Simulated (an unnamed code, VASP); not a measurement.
# Ta (ladder Ta chain) in two plane-wave programs

Wanted: the spread between two codes on one cell, functional and k mesh. Of the first pair: The structure shown is the start of the unnamed-code relaxation below; VASP solves that cell, so the two are compared at the walk's first step.

Method: plane waves, with VASP 6.6.1 beside it; r2SCAN, in the unnamed code.

### 1. Starting point

The cell holds 2 atoms: 2 Ta. Cell: a = 9.000 Å, b = 7.500 Å, c = 3.327 Å, α = 90.0°, β = 90.0°, γ = 90.0°. Vacuum lies along a and b. The structure's axis is c.

### 2. The unnamed code: relaxation, r2SCAN

The unnamed code runs on its default PAW (the set named soft_2) files.

The two programs are compared at the cell with which this relaxation starts, whose forces are those of its first step.

input.yaml

```yaml
crystal:
  lattice:
    - [9.0, 0.0, 0.0]
    - [0.0, 7.5, 0.0]
    - [0.0, 0.0, 3.3269]
  atoms:
    - { symbol: Ta, position: [0.342088889, 0.5, 0.0], spin: 2.0 }
    - { symbol: Ta, position: [0.657911111, 0.5, 0.5], spin: 2.0 }
magnetization:
  spin_polarized: true
kpoints:
  mp_grid: { grid: [1, 1, 25] }
scf:
  occupations: { method: fermi_dirac, width: 0.05 }
hamiltonian:
  xc: r2scan
relax:
  cell: { fix: [a, b, alpha, beta, gamma] }
  max_steps: 60
```

Started as:

```sh
$ dft run input.yaml --threads 4 --pin off --max-ram 8192MiB --backend cpu --events-out ev --progress --plain --runs-dir out
```

Numbers of over 12 decimals in the logs are rounded to 6 here.

What it wrote:

```text
Engine: dft, aarch64-unknown-linux-gnu
Pseudopotentials: kind: paw
Pseudopotential: Ta, paw, valence charge 13, recommended cutoff 500 eV (meta_gga), Ta.paw
Functional definition: r2SCAN
  parameter k0 = 0.174
  parameter k1 = 0.065
  parameter a1 = 4.9479
  exchange = r2scan_x(k0 = k0, k1 = k1, a1 = a1)
  correlation = r2scan_c
Crystal: 2 atoms, lattice volume = 224.566 Å³
Basis set: ecut = 500 eV, 5703 PW (Γ), exchange–correlation on 288×240×100 points (64 copies of the dense FFT grid, shifted against one another)
Bands: 19, of which v1, the nominal top of the filled ones, is band 13 counted from 1 (12 counted from 0)
Symmetry: 8 space group operations
Space group: Pmma (ITA 51), of the structure as read, at distance tolerance 6.1e-5 Å
Magnetic group: BNS 51.289 (UNI 387), of the structure as read, at distance tolerance 6.1e-5 Å
k-points: 13 of 25
Non-local potential: Ta, projectors of the file, l = 0: 3, l = 1: 2, l = 2: 2, l = 3: 1
PAW form: soft (Blöchl's): semilocal exchange-correlation on the pseudo side does not see the compensation charge
PAW frozen core: Ta, regenerated for the run's functional (the file was generated under x = pbe(κ = 0.804, μ = 0.219515), c = pbe(β = 0.066725))
PAW one-centre angular grid: Ta, 590 points (default); XC on 160 Gauss nodes
Initial density: superposition of atomic densities (neutral atoms: chi_scale 0, normalization atom)
Starting moments: Σ|m| = 4 μB on 2 of 2 sites
Initial wavefunctions: pseudopotential atomic-orbital guess
Functional: x = r2scan, c = r2scan; τ floored in thin density (d = 2e-4 eV/Å³)
SCF iter   1: F=—  HF=-19877.267717 eV  |F-HF|=—  |Δ(HF+E_count)|=         —  Δρ=1.18e-2 (↑1.18e-2 ↓1.10e-2)  dr2=3.38e0  dr2_τ=8.60e-3  dr2_m=7.86e-2  M=4.177 μB ∫|m|=4.177 μB  β_m=1.00  ethr=3.10e-3  ⟨swp⟩=5.5  Hψ=2232  notcnv=0
Mixer restart at iter 1: flushing history
preconditioner: auto → LDOS  [metal: Δε(μ)=0.008 eV  Ē_g=2.608 eV  σ=0.050 eV  W_gap=0.04  n_scr=22 (ndim 8)  ℏωp=7.8 eV  f_vac=0.486  D(μ)=10.82/eV (n_scr^D=112)]
spin=Collinear: LDOS preconditioning applied to the charge; magnetization (m = ρ↑ − ρ↓) channel mixes plain (no charge-response kernel on spin).
SCF iter   2: F=—  HF=-19877.303393 eV  |F-HF|=—  |Δ(HF+E_count)|=   3.57e-2  Δρ=9.67e-3 (↑9.67e-3 ↓7.53e-3)  dr2=1.51e0  dr2_τ=5.71e-3  dr2_m=3.31e-2  M=4.538 μB ∫|m|=4.538 μB  β_m=1.00  ethr=3.10e-3  ⟨swp⟩=2.3  Hψ=997  notcnv=0  defer=9  κ⁻¹=1.0e0(r=1)
SCF iter   3: F=—  HF=-19877.241101 eV  |F-HF|=—  |Δ(HF+E_count)|=   6.23e-2  Δρ=7.12e-3 (↑5.23e-3 ↓7.12e-3)  dr2=2.71e-1  dr2_τ=9.89e-3  dr2_m=2.82e-2  M=5.209 μB ∫|m|=5.210 μB  β_m=1.00  ethr=3.10e-3  ⟨swp⟩=3.1  Hψ=1225  notcnv=0  defer=10  κ⁻¹=9.6e-2(r=2)
SCF iter   4: F=—  HF=-19877.534510 eV  |F-HF|=—  |Δ(HF+E_count)|=         —  Δρ=5.75e-3 (↑4.85e-3 ↓5.75e-3)  dr2=9.65e-2  dr2_τ=3.77e-3  dr2_m=3.29e-2  M=5.887 μB ∫|m|=5.888 μB  β_m=1.00  ethr=1.04e-3  ⟨swp⟩=2.8  Hψ=1051  notcnv=0  defer=10
Mixer restart at iter 4: flushing history
SCF iter   5: F=—  HF=-19877.658639 eV  |F-HF|=—  |Δ(HF+E_count)|=   1.24e-1  Δρ=2.86e-3 (↑2.80e-3 ↓2.86e-3)  dr2=5.07e-2  dr2_τ=5.35e-4  dr2_m=3.44e-3  M=6.037 μB ∫|m|=6.041 μB  β_m=1.00  ethr=3.71e-4  ⟨swp⟩=3.0  Hψ=936  notcnv=0  defer=10  κ⁻¹=1.0e0(r=1)
SCF iter   6: F=—  HF=-19877.686513 eV  |F-HF|=—  |Δ(HF+E_count)|=   2.79e-2  Δρ=1.55e-3 (↑1.54e-3 ↓1.55e-3)  dr2=1.70e-2  dr2_τ=1.61e-4  dr2_m=4.03e-4  M=6.100 μB ∫|m|=6.110 μB  β_m=1.00  ethr=1.95e-4  ⟨swp⟩=3.2  Hψ=1080  notcnv=0  defer=13  κ⁻¹=8.0e-2(r=2)
SCF iter   7: F=—  HF=-19877.696576 eV  |F-HF|=—  |Δ(HF+E_count)|=   1.01e-2  Δρ=6.88e-4 (↑6.54e-4 ↓6.88e-4)  dr2=3.57e-3  dr2_τ=4.34e-5  dr2_m=3.66e-4  M=6.045 μB ∫|m|=6.067 μB  β_m=1.00  ethr=6.54e-5  ⟨swp⟩=3.0  Hψ=978  notcnv=0  defer=15  κ⁻¹=2.2e-2(r=3)
SCF iter   8: F=—  HF=-19877.698703 eV  |F-HF|=—  |Δ(HF+E_count)|=   2.13e-3  Δρ=4.93e-4 (↑4.93e-4 ↓4.43e-4)  dr2=2.42e-3  dr2_τ=1.33e-5  dr2_m=1.11e-4  M=6.037 μB ∫|m|=6.059 μB  β_m=1.00  ethr=1.37e-5  ⟨swp⟩=2.2  Hψ=708  notcnv=0  defer=15  κ⁻¹=4.6e-3(r=4)
[...]
the starting moments were not kept: the SCF closed with an absolute magnetisation of 4.6e-6 μB, where they sum to 4 μB in size (2 sites). That is at most 0.1 of that sum. Measured as dr2_m measures the in/out step, that magnetisation stands 1.7e-12 eV from none, at or under the dr2_threshold of 1.8e-8 eV: it is no larger than a step whose dr2_m would equal this threshold.
SCF 11 converged in 8 iterations: F = -19881.770772 eV  dr2 = 2.05e-9
relax step  11: F+E_penalty+E_count = -19881.77077219 eV  Δ(F+E_penalty+E_count) = -1.212e-5 eV  max|allowed force component| = 4.809e-5 eV/Å  Δτ_max = 0.0003 Å  P = +0.032 GPa  Ω = 182.640 Å³  energy of the carried Pulay correction = +2.449e-3 eV  fix = [a, b, alpha, beta, gamma]  reactions: a +0.533, b -0.437 GPa  (8 SCF iters, dr2 threshold 1.80e-8 eV, accepted)
Basis set: ecut = 500 eV, 4607 PW (Γ), exchange–correlation on 288×240×80 points (64 copies of the dense FFT grid, shifted against one another)
Initial wavefunctions: pseudopotential atomic-orbital guess (no wavefunctions were taken with the density)
[...]
SCF iter   3: F=—  HF=-19881.768914 eV  |F-HF|=—  |Δ(HF+E_count)|=   1.45e-5  Δρ=2.87e-5 (↑2.87e-5 ↓2.87e-5)  dr2=5.35e-7  dr2_τ=2.31e-7  dr2_m=6.17e-13  M=-0.000 μB ∫|m|=0.000 μB  β_m=1.00  ethr=1.36e-8  ⟨swp⟩=2.0  Hψ=752  notcnv=0  κ⁻¹=7.4e-2(r=2)
SCF iter   4: F=—  HF=-19881.768916 eV  |F-HF|=—  |Δ(HF+E_count)|=   2.16e-6  Δρ=1.85e-6 (↑1.85e-6 ↓1.85e-6)  dr2=6.23e-9  dr2_τ=5.16e-10  dr2_m=7.28e-14  M=-0.000 μB ∫|m|=0.000 μB  β_m=0.64  ethr=2.06e-9  ⟨swp⟩=2.2  Hψ=796  notcnv=0  κ⁻¹=2.5e-4(r=3)
SCF iter   5: F=—  HF=-19881.768916 eV  |F-HF|=—  |Δ(HF+E_count)|=   1.18e-8  Δρ=1.16e-6 (↑1.16e-6 ↓1.16e-6)  dr2=3.28e-9  dr2_τ=1.80e-10  dr2_m=3.08e-14  M=-0.000 μB ∫|m|=0.000 μB  β_m=0.30  ethr=2.40e-11  ⟨swp⟩=2.2  Hψ=671  notcnv=0  κ⁻¹=2.7e-5(r=4)
SCF iter   6: F=—  HF=-19881.768916 eV  |F-HF|=—  |Δ(HF+E_count)|=   9.71e-9  Δρ=1.73e-7 (↑1.73e-7 ↓1.73e-7)  dr2=7.39e-10  dr2_τ=4.54e-12  dr2_m=3.08e-15  M=-0.000 μB ∫|m|=0.000 μB  β_m=0.30  ethr=1.26e-11  ⟨swp⟩=3.0  Hψ=873  notcnv=0  κ⁻¹=1.0e-6(r=5)
SCF iter   7: F=—  HF=-19881.768916 eV  |F-HF|=—  |Δ(HF+E_count)|=  3.60e-10  Δρ=1.23e-7 (↑1.23e-7 ↓1.23e-7)  dr2=2.19e-10  dr2_τ=8.99e-12  dr2_m=7.66e-16  M=0.000 μB ∫|m|=0.000 μB  β_m=0.47  ethr=2.84e-12  ⟨swp⟩=2.0  Hψ=604  notcnv=0  κ⁻¹=6.0e-7(r=6)
SCF iter   8: F=—  HF=-19881.768916 eV  |F-HF|=—  |Δ(HF+E_count)|=  6.55e-10  Δρ=5.98e-8 (↑5.96e-8 ↓5.98e-8)  dr2=4.99e-11  dr2_τ=7.99e-13  dr2_m=4.65e-16  M=0.000 μB ∫|m|=0.000 μB  β_m=0.32  ethr=1.00e-12  ⟨swp⟩=2.0  Hψ=604  notcnv=0  κ⁻¹=2.2e-7(r=7)
SCF iter   9: F=—  HF=-19881.768916 eV  |F-HF|=—  |Δ(HF+E_count)|=  1.24e-10  Δρ=4.51e-8 (↑4.50e-8 ↓4.51e-8)  dr2=2.65e-11  dr2_τ=4.02e-13  dr2_m=1.31e-16  M=0.000 μB ∫|m|=0.000 μB  β_m=0.30  ethr=1.00e-12  ⟨swp⟩=1.0  Hψ=494  notcnv=0  κ⁻¹=5.4e-8(r=8)
SCF iter  10: F=—  HF=-19881.768916 eV  |F-HF|=—  |Δ(HF+E_count)|=  1.02e-10  Δρ=2.25e-8 (↑2.24e-8 ↓2.25e-8)  dr2=4.39e-12  dr2_τ=7.29e-14  dr2_m=2.40e-16  M=0.000 μB ∫|m|=0.000 μB  β_m=0.30  ethr=1.00e-12  ⟨swp⟩=1.3  Hψ=502  notcnv=0  κ⁻¹=3.0e-8(r=8)
SCF iter  11: F=-19881.768916 eV  HF=-19881.768916 eV  |F-HF|=2.18e-11  |Δ(HF+E_count)|=  2.18e-11  Δρ=9.14e-9 (↑9.11e-9 ↓9.14e-9)  dr2=6.87e-13  dr2_τ=9.37e-15  dr2_m=6.82e-18  M=0.000 μB ∫|m|=0.000 μB  ethr=1.00e-12  ⟨swp⟩=4.9  Hψ=1943  notcnv=0
the starting moments were not kept: the SCF closed with an absolute magnetisation of 1.1e-8 μB, where they sum to 4 μB in size (2 sites). That is at most 0.1 of that sum. Measured as dr2_m measures the in/out step, that magnetisation stands 7.1e-18 eV from none, at or under the dr2_threshold of 2.0e-11 eV: it is no larger than a step whose dr2_m would equal this threshold.
SCF 12 converged in 11 iterations: F = -19881.768916 eV  dr2 = 6.87e-13
relax step  12: F+E_penalty+E_count = -19881.76891582 eV  Δ(F+E_penalty+E_count) = +1.856e-3 eV  max|allowed force component| = 1.584e-4 eV/Å  Δτ_max = 0.0000 Å  P = +0.029 GPa  Ω = 182.640 Å³  fix = [a, b, alpha, beta, gamma]  reactions: a +0.531, b -0.439 GPa  stress off target by 5.22e-3 GPa on what of the cell is left free  SCF on the basis re-selected at this cell (its energy is not comparable with the rows above)  (11 SCF iters)
basis re-selected at this cell: Δ(F+E_penalty+E_count) = +1.856e-3 eV, ΔP = -0.003 GPa vs the last step (what re-selecting the basis moved, of the pressure what is left beyond the Pulay correction that the steps carried, after the strain that the cell walked since its last selection, with what the two solves' SCF thresholds leave and, on support functions, any second-order correction that the steps lacked; it is no measure of the basis error at this ecutwfc). The dense FFT grid was sized anew with the basis: this SCF ran on 72×60×20 points, the steps before it on 72×60×25, so part of this shift can come from that change (see relax.cell in the input reference). [rest of the remark cut]
SCF converged after 11 iterations
Stability not checked: this state was not tested for a lower state beside it, because the mixer in use, unlike msr1, does not test its closes by its own steps (another_mixer; see scf.mixing.algorithm and scf.lower_state_search)
Magnetization: 0.0000 μB (13.0000 up, 13.0000 down)
Absolute magnetization: 0.0000 μB (∫|ρ↑−ρ↓|, with the PAW one-centre terms)
Spin contamination: 0.0000 ħ² per cell (⟨S²⟩ above its minimum at these occupations)
Per-site moments (μB) at R_I (Å): [(-2.4527547673175913e-10, 1.023606), (-2.452755102051364e-10, 1.023606)]
Free energy (F): -19881.768916 eV
Harris-Foulkes:  -19881.768916 eV  (|F-HF|=2.18e-11)
Internal energy: -19881.763074 eV  (E = F + TS)
E sigma→0 (E₀):  -19881.765995 eV
Entropy (-TS):   -0.005842 eV (-2.921 meV/atom)
Fermi energy:    0.888120 eV
--- Per-component energies (eV) ---
  E_band       = -705.875192
  E_kinetic    = 729.960044
  E_local      = -5400.829513  (includes V_loc(G=0)·N_el)
  E_nonlocal   = 34.991318
  E_hartree    = 2292.251994
  E_xc         = -402.777087
  E_vxc        = -436.952606  (∫ρ·V_xc dr)
  E_paw        = -16846.336756  (= ΣΔE_a)
  E_vpaw       = -240.781722  (= ΣTr[D̂ρ^β])
  E_aug_tail   = 0.000171  (compensation charges beyond the density's cutoff)
  E_vtau       = 23.233131  (kinetic-family band-sum trace: ∫τ·v_τ [+ j·A + Jᵃ·Aᵃ] dr)
  E_ewald      = -287.510683
  E_core_change = -1.512561  (= ΣΔE_core)
  E_smearing   = -0.005842  (= −TS)
  E_closure    = 0.000000  (closes the sum)
  Σ components = -19881.768916   (vs F -19881.768916, Δ=0.00e0)
--- Forces (eV/Å), atoms counted from 1 ---
  atom   1  Ta     0.00015840     0.00000000     0.00000000
  atom   2  Ta    -0.00015840     0.00000000     0.00000000
  max |Σ_I F_I| component: 0.00e0 eV/Å
--- Stress (GPa, compression-positive) ---
        0.530832       0.000000       0.000000
        0.000000      -0.438679       0.000000
        0.000000       0.000000      -0.005216
  P = ⅓ Tr σ = 0.0290 GPa (0.290 kbar)
--- Relaxed structure (11 steps of the walk, 10 accepted, 1 SCFs on fresh bases) ---
  F+E_penalty+E_count = -19881.76891582 eV   max|allowed force component| = 1.584e-4 eV/Å   (the final SCF, on the basis selected at the relaxed cell)
  cell:  # Å, volume = 182.6397 Å³
    - [9.0, 0.0, 0.0]
    - [0.0, 7.5, 0.0]
    - [0.0, 0.0, 2.705774]
  atoms:
    - { symbol: Ta, position: [0.384431, 0.5, 0.0] }
    - { symbol: Ta, position: [0.615569, 0.5, 0.5] }
```

Run time: 1.8 min. Hardware: 4 threads of Arm Neoverse V2, shared host.

[end of part 1 of 2]

[Lines on the potential files, build, host, timing and source positions are cut from VASP's logs without a mark.]

[Logs are printed without paths, hosts, clocks, repeated set-up lines and the standing remarks that a program may print on its own settings, such as how far it seeks lower states.]

[Hosts, paths, dates, database ids (printed as entryN), source tags and the programs' standing remarks are cut or masked in the printed files.]

[VASP runs that did not converge can be left out without a line of their own.]
